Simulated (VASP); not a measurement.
Method: LDA (Ceperley-Alder, Perdew-Zunger), VASP's LDA PAW potentials (set 64) (plane waves; VASP).

VASP ran on this input.

File POSCAR:
```
Cu3N
1.0
  3.7498600000   0.0000000000   0.0000000000
  0.0000000000   3.7498600000   0.0000000000
  0.0000000000   0.0000000000   3.7498600000
Cu N
3 1
direct
  0.0000000000   0.0000000000   0.5000000000
  0.5000000000   0.0000000000   0.0000000000
  0.0000000000   0.5000000000   0.0000000000
  0.0000000000   0.0000000000   0.0000000000
```

### KPOINTS
```
Automatic mesh
0
Gamma
6 6 6
0 0 0
```

**INCAR**
```
# general
SYSTEM   =  Cu3N
PREC     =  Accurate
ENCUT    =  400
LREAL    =  F   # projection in real space or not
LASPH    =  T

# electronic loop
EDIFF    =  1E-6   # SCF stop (eV)
NELM     =  100   # most electronic steps
ALGO     =  Normal   # blocked Davidson
LMAXMIX  =  4   # l cut-off of mixed one-centre charges

# smearing
ISMEAR   =  -1
SIGMA    =  0.136

# ions
ISIF     =  2   # forces and stress, cell fixed

# output
LWAVE    =  F
LCHARG   =  F
```

POTCAR, in this order: Cu N (LDA.64 set). Program: vasp_std.

The run wrote:

OSZICAR:
```
       N       E                     dE             d eps       ncg     rms          rms(c)
DAV:   1     0.274400804382E+03    0.27440E+03   -0.15004E+04   920   0.223E+03
DAV:   2     0.473645870838E+01   -0.26966E+03   -0.26230E+03   920   0.388E+02
DAV:   3    -0.261348929617E+02   -0.30871E+02   -0.30229E+02  1375   0.166E+02
DAV:   4    -0.270183772204E+02   -0.88348E+00   -0.88122E+00  1304   0.316E+01
DAV:   5    -0.270256948308E+02   -0.73176E-02   -0.73168E-02  1384   0.288E+00    0.161E+01
DAV:   6    -0.246648253912E+02    0.23609E+01   -0.54191E+01  1206   0.164E+02    0.102E+01
DAV:   7    -0.221861356467E+02    0.24787E+01   -0.11786E+01  1060   0.892E+01    0.277E+00
DAV:   8    -0.222135773822E+02   -0.27442E-01   -0.97935E-01  1304   0.769E+00    0.149E+00
DAV:   9    -0.221750151211E+02    0.38562E-01   -0.41211E-02  1354   0.340E+00    0.384E-01
DAV:  10    -0.221733426839E+02    0.16724E-02   -0.16164E-02  1323   0.230E+00    0.150E-01
DAV:  11    -0.221728547227E+02    0.48796E-03   -0.31894E-03  1460   0.771E-01    0.528E-02
DAV:  12    -0.221727771999E+02    0.77523E-04   -0.59238E-04  1537   0.272E-01    0.255E-02
DAV:  13    -0.221727739103E+02    0.32896E-05   -0.40356E-05  1303   0.896E-02    0.598E-03
DAV:  14    -0.221727740393E+02   -0.12906E-06   -0.43023E-06   980   0.190E-02
   1 F= -.22172774E+02 E0= -.22160374E+02  d E =-.248004E-01
```

**OUTCAR**
```
------------------------ aborting loop because EDIFF is reached ----------------------------------------
  FORCE on cell =-STRESS in cart. coord.  units (eV):
  Direction    XX          YY          ZZ          XY          YZ          ZX
  --------------------------------------------------------------------------------------
  Total       -1.4740760     -1.4740760     -1.4740760      0.0000000      0.0000000      0.0000000
  in kB      -44.7904352    -44.7904352    -44.7904352      0.0000000      0.0000000      0.0000000
  external PRESSURE =     -44.7904352 kB  Pullay stress =       0.0000000 kB
  volume of cell :       52.73
      direct lattice vectors                 reciprocal lattice vectors
     3.749860000  0.000000000  0.000000000     0.266676623  0.000000000  0.000000000
     0.000000000  3.749860000  0.000000000     0.000000000  0.266676623  0.000000000
     0.000000000  0.000000000  3.749860000     0.000000000  0.000000000  0.266676623
  FREE ENERGIE OF THE ION-ELECTRON SYSTEM (eV)
  ---------------------------------------------------
  free  energy   TOTEN  =       -22.1727740393 eV

  energy  without entropy=      -22.1479736762  energy(sigma->0) =      -22.16037386
```
(Selected blocks of OUTCAR.)

At this cut-off the stress carries a Pulay error, which pulls relaxed volumes low.

The structure comes from a computed database's Cu3N entry; how it stands against other phases isn't given here. The cell was not relaxed at this level. The run is one of a series of settings (GGA removed, POTCAR Cu N (LDA.64 set) against the base run), some of them coarse on purpose.
